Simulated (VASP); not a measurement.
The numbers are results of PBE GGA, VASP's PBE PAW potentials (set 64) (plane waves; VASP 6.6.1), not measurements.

The input files of a VASP run:

**INCAR**
```
ALGO = Normal
DIPOL = 0.5 0.5 0.5
EDIFF = 1E-5
EDIFFG = -0.03
ENCUT = 400
GGA = PE
IBRION = 2
IDIPOL = 3
ISIF = 2
ISMEAR = 1
LASPH = T
LCHARG = F
LDIPOL = T
LMAXMIX = 4
LREAL = F
LWAVE = T
NELM = 100
NELMIN = 4
NSW = 50
PREC = Normal
SIGMA = 0.1
SYSTEM = V(110) slab
```

### KPOINTS
```
Automatic mesh
0
G
  11 11 1
0 0 0
```

**POSCAR**
```
V(110) slab
1
    2.5932519073     0.0000000000    -0.0000000000
   -0.8644176319     2.4449416762     0.0000000000
    0.0000000000     0.0000000000    29.6455768696
V
7
Direct
  0.5000000000   0.5000000000   0.2857300000
  0.0000000000   0.0000000000   0.3571540000
  0.5000000000   0.5000000000   0.4285770000
  0.0000000000   0.0000000000   0.5000000000
  0.5000000000   0.5000000000   0.5714230000
  0.0000000000   0.0000000000   0.6428460000
  0.5000000000   0.5000000000   0.7142700000
```

POTCAR, in this order: V_sv (PBE.64 set). Program: vasp_std.

Problem. What does the run give for the energy per atom (σ→0), band gap (on the k-mesh)?

Solution. 
| Quantity | Result |
|---|---|
| energy per atom (σ→0) | -8.720 eV/atom |
| band gap (on the k-mesh) | none (metal, semimetal or under 0.01 eV) |

### OSZICAR
```
...
DAV:   3    -0.610449485652E+02    0.66247E-01   -0.56916E-01  5328   0.440E+00    0.570E-01
DAV:   4    -0.610443933681E+02    0.55520E-03   -0.66737E-02  5154   0.178E+00    0.537E-01
DAV:   5    -0.610418167119E+02    0.25767E-02   -0.19515E-02  5080   0.112E+00    0.194E-01
DAV:   6    -0.610423096294E+02   -0.49292E-03   -0.53647E-03  5068   0.583E-01    0.263E-01
DAV:   7    -0.610417180164E+02    0.59161E-03   -0.45073E-03  5098   0.477E-01    0.678E-02
DAV:   8    -0.610417381503E+02   -0.20134E-04   -0.15819E-04  4686   0.102E-01    0.215E-02
DAV:   9    -0.610417393001E+02   -0.11498E-05   -0.38366E-05  3666   0.390E-02
   8 F= -.61041739E+02 E0= -.61043203E+02  d E =-.126991E-02
```

The cell is a thin slab with vacuum, built from V (bcc): (110) face. The run is not spin-polarised, so no magnetic state was tried.
